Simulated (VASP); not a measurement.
All values below come from PBEsol GGA, VASP's PBE PAW potentials (set 64) (plane waves; VASP).

A VASP calculation is set up with these files.

File KPOINTS:
```
Regular mesh
0
gamma
  13 13 13
```

POSCAR:
```
TiN
1
    0.0000000000     2.1200000000     2.1200000000
    2.1200000000     0.0000000000     2.1200000000
    2.1200000000     2.1200000000     0.0000000000
Ti N
1 1
Direct
  0.0000000000   0.0000000000   0.0000000000
  0.5000000000   0.5000000000   0.5000000000
```

INCAR:
```
SYSTEM=TiN
PREC=Accurate; ENCUT=520; LREAL=.False.
LASPH=.True.
EDIFF=1E-6; NELM=100; ALGO=Normal
LMAXMIX=4
ISMEAR=1; SIGMA=0.1
GGA=PS
IBRION=2; NSW=60; ISIF=3
EDIFFG=-0.01
LWAVE=.False.; LCHARG=.False.
```

POTCAR, in this order: Ti_sv N (PBE.64 set). Program: vasp_std.

Output of the run:

File OSZICAR:
```
       N       E                     dE             d eps       ncg     rms          rms(c)
DAV:   1     0.141334223890E+03    0.14133E+03   -0.90626E+03  2016   0.170E+03
DAV:   2    -0.127504640137E+02   -0.15408E+03   -0.14798E+03  2152   0.418E+02
DAV:   3    -0.251041068003E+02   -0.12354E+02   -0.12023E+02  2480   0.115E+02
DAV:   4    -0.257287128845E+02   -0.62461E+00   -0.62256E+00  2784   0.246E+01
DAV:   5    -0.257480119175E+02   -0.19299E-01   -0.19297E-01  2640   0.369E+00    0.186E+01
DAV:   6    -0.210956039117E+02    0.46524E+01   -0.30091E+01  2460   0.710E+01    0.668E+00
DAV:   7    -0.208123052119E+02    0.28330E+00   -0.31460E+00  2368   0.226E+01    0.492E+00
DAV:   8    -0.208990931537E+02   -0.86788E-01   -0.12656E+00  2196   0.161E+01    0.448E+00
DAV:   9    -0.207766971758E+02    0.12240E+00   -0.33911E-01  2172   0.898E+00    0.101E+00
DAV:  10    -0.207757494383E+02    0.94774E-03   -0.89539E-02  2172   0.435E+00    0.764E-01
DAV:  11    -0.207726178894E+02    0.31315E-02   -0.13451E-02  2216   0.164E+00    0.123E-01
DAV:  12    -0.207725550978E+02    0.62792E-04   -0.11139E-03  2964   0.507E-01    0.461E-02
DAV:  13    -0.207725464319E+02    0.86659E-05   -0.14970E-04  2600   0.184E-01    0.121E-02
DAV:  14    -0.207725463885E+02    0.43375E-07   -0.60880E-06  2280   0.278E-02
   1 F= -.20772546E+02 E0= -.20772302E+02  d E =-.207725E+02
       N       E                     dE             d eps       ncg     rms          rms(c)
DAV:   1    -0.213308924346E+02   -0.55835E+00   -0.15039E+01  2024   0.625E+01    0.753E+00
DAV:   2    -0.208014465380E+02    0.52945E+00   -0.17554E+00  2080   0.229E+01    0.207E+00
DAV:   3    -0.207405009796E+02    0.60946E-01   -0.35271E-01  2404   0.540E+00    0.580E-01
DAV:   4    -0.207448823867E+02   -0.43814E-02   -0.90843E-02  2216   0.357E+00    0.509E-01
DAV:   5    -0.207526273383E+02   -0.77450E-02   -0.14695E-02  3096   0.124E+00    0.286E-01
DAV:   6    -0.207554887275E+02   -0.28614E-02   -0.27961E-03  2096   0.537E-01    0.327E-01
DAV:   7    -0.207589092505E+02   -0.34205E-02   -0.65582E-03  3204   0.803E-01    0.217E-02
DAV:   8    -0.207589415536E+02   -0.32303E-04   -0.26922E-04  2448   0.147E-01    0.175E-02
DAV:   9    -0.207589459445E+02   -0.43909E-05   -0.14770E-05  2708   0.326E-02    0.176E-02
DAV:  10    -0.207589797276E+02   -0.33783E-04   -0.34889E-05  2100   0.649E-02    0.203E-02
DAV:  11    -0.207589763465E+02    0.33811E-05   -0.31094E-05  2420   0.270E-02    0.769E-03
DAV:  12    -0.207589760416E+02    0.30486E-06   -0.12731E-06  1488   0.116E-02
   2 F= -.20758976E+02 E0= -.20758693E+02  d E =0.135703E-01
       N       E                     dE             d eps       ncg     rms          rms(c)
DAV:   1    -0.209970453602E+02   -0.23807E+00   -0.55927E+00  2024   0.399E+01    0.469E+00
DAV:   2    -0.207993314554E+02    0.19771E+00   -0.86195E-01  2132   0.151E+01    0.127E+00
DAV:   3    -0.207747908844E+02    0.24541E-01   -0.15698E-01  2408   0.371E+00    0.445E-01
DAV:   4    -0.207764449420E+02   -0.16541E-02   -0.43119E-02  2124   0.236E+00    0.297E-01
DAV:   5    -0.207798296504E+02   -0.33847E-02   -0.61444E-03  3156   0.749E-01    0.204E-01
DAV:   6    -0.207803654912E+02   -0.53584E-03   -0.34638E-04  2216   0.155E-01    0.184E-01
DAV:   7    -0.207823915714E+02   -0.20261E-02   -0.33947E-03  2560   0.486E-01    0.430E-02
DAV:   8    -0.207824313804E+02   -0.39809E-04   -0.75607E-04  2556   0.220E-01    0.334E-02
DAV:   9    -0.207824629100E+02   -0.31530E-04   -0.62713E-05  2852   0.556E-02    0.248E-02
DAV:  10    -0.207824642835E+02   -0.13735E-05   -0.12979E-05  2440   0.302E-02    0.148E-02
DAV:  11    -0.207824633207E+02    0.96277E-06   -0.20701E-06  1584   0.171E-02
   3 F= -.20782463E+02 E0= -.20782204E+02  d E =-.991693E-02
```

File OUTCAR:
```
------------------------ aborting loop because EDIFF is reached ----------------------------------------
  FORCE on cell =-STRESS in cart. coord.  units (eV):
  Direction    XX          YY          ZZ          XY          YZ          ZX
  --------------------------------------------------------------------------------------
  Total       -0.0017063     -0.0017063     -0.0017063      0.0000000      0.0000000     -0.0000000
  in kB       -0.1469338     -0.1469338     -0.1469338      0.0000000      0.0000000     -0.0000000
  external PRESSURE =      -0.1469338 kB  Pullay stress =       0.0000000 kB
  volume of cell :       18.61
      direct lattice vectors                 reciprocal lattice vectors
     0.000000000  2.103167704  2.103167704    -0.237736629  0.237736629  0.237736629
     2.103167704 -0.000000000  2.103167704     0.237736629 -0.237736629  0.237736629
     2.103167704  2.103167704  0.000000000     0.237736629  0.237736629 -0.237736629
 POSITION                                       TOTAL-FORCE (eV/Angst)
 -----------------------------------------------------------------------------------
      0.00000      0.00000      0.00000        -0.000000      0.000000      0.000000
      2.10317      2.10317      2.10317         0.000000     -0.000000     -0.000000
 -----------------------------------------------------------------------------------
    total drift:                                0.000000     -0.000000     -0.000000
  FREE ENERGIE OF THE ION-ELECTRON SYSTEM (eV)
  ---------------------------------------------------
  free  energy   TOTEN  =       -20.7824633207 eV

  energy  without entropy=      -20.7816851473  energy(sigma->0) =      -20.78220393

 reached required accuracy - stopping structural energy minimisation
```
(Selected blocks of OUTCAR.)

CONTCAR:
```
TiN
   1.00000000000000
     0.0000000000000000    2.1031677038650454    2.1031677038650454
     2.1031677038650454   -0.0000000000000000    2.1031677038650454
     2.1031677038650454    2.1031677038650454    0.0000000000000000
  Ti              N
     1     1
Direct
     0.0000000000000000    0.0000000000000000    0.0000000000000000
     0.5000000000000000    0.5000000000000000    0.5000000000000000
```

File OUTCAR:
```
 val. band max:       11.6999564273   @ k =  -0.1538   0.1538   0.0000

 cond. band min:      11.7113313998   @ k =  -0.3077   0.4615   0.1538


 Fermi energy:        11.7034344338

 k-point     1 :       0.0000    0.0000    0.0000
  band No.  band energies     occupation
      1     -45.9156      2.00000
      2     -21.9762      2.00000
      3     -21.9762      2.00000
      4     -21.9762      2.00000
      5      -5.5427      2.00000
      6       9.6007      2.00000
      7       9.6007      2.00000
      8       9.6007      2.00000
      9      11.0021      2.00000
     10      11.0021      2.00000
     11      11.0021      2.00000
     12      12.2503     -0.00000

 k-point     2 :       0.0769    0.0000    0.0000
  band No.  band energies     occupation
      1     -45.9093      2.00000
      2     -22.0199      2.00000
      3     -21.9798      2.00000
      4     -21.9798      2.00000
      5      -5.4209      2.00000
      6       8.9381      2.00000
      7       9.1028      2.00000
      8       9.1028      2.00000
      9      11.1752      2.00000
     10      11.1752      2.00000
     11      11.3383      2.00000
     12      12.7774     -0.00000

 k-point     3 :       0.1538    0.0000    0.0000
  band No.  band energies     occupation
      1     -45.8917      2.00000
      2     -22.1394      2.00000
      3     -21.9896      2.00000
      4     -21.9896      2.00000
      5      -5.0734      2.00000
      6       7.6873      2.00000
      7       8.2309      2.00000
      8       8.2309      2.00000
      9      11.5278      2.03234
     10      11.5278      2.03234
     11      11.7973     -0.03493
     12      13.8754      0.00000

 k-point     4 :       0.2308    0.0000    0.0000
  band No.  band energies     occupation
      1     -45.8669      2.00000
      2     -22.3040      2.00000
      3     -22.0034      2.00000
      4     -22.0034      2.00000
      5      -4.5518      2.00000
      6       6.3316      2.00000
...
```

Energy and stress use the plane-wave basis of the starting cell.

The compound is TiN in the rock salt structure. This run relaxes it. Symmetry was kept, so distortions that lower it aren't found. The electron count is odd and the run is not spin-polarised, which forces a metal.
